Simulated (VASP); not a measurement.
The cell holds one Re (hcp) (1 0 -1 0) slab, with vacuum along c, ions free to move until forces fall under 0.03 eV/Å, no reconstruction beyond this cell, dipole correction on.

Input:

```
CELL_PARAMETERS angstrom
      4.48591     0.00000     0.00000
      0.00000     2.77239     0.00000
      0.00000     0.00000    29.47309
ATOMIC_POSITIONS crystal
  Re 0.25000 0.50000 0.30967
  Re 0.75000 0.00000 0.28695
  Re 0.25000 0.00000 0.39047
  Re 0.75000 0.50000 0.36407
  Re 0.25000 0.50000 0.47256
  Re 0.75000 0.00000 0.44588
  Re 0.25000 0.00000 0.55412
  Re 0.75000 0.50000 0.52744
  Re 0.25000 0.50000 0.63593
  Re 0.75000 0.00000 0.60953
  Re 0.25000 0.00000 0.71305
  Re 0.75000 0.50000 0.69033
```

All values below come from PBE GGA, VASP's PBE PAW potentials (set 64) (plane waves; VASP). Run with 400 eV cut-off, 6×10×1 Γ-centred mesh, first-order Methfessel-Paxton smearing of 0.10 eV, potentials Re.

Slab and bulk use different k-meshes, so the surface energy is good to a few per cent at best. Unless said otherwise, spin-orbit coupling is left out, though it shifts the bands of the heavy elements here.

Task: Predict its surface energy, work function, band gap (on the k-mesh).

Result: 
| Item | Value |
|---|---|
| surface energy | 183 meV/Å² |
| work function | 4.62 eV |
| band gap (on the k-mesh) | none (metal, semimetal or under 0.01 eV) |

The cell is a thin slab with vacuum, built from Re (hcp): (100) face.
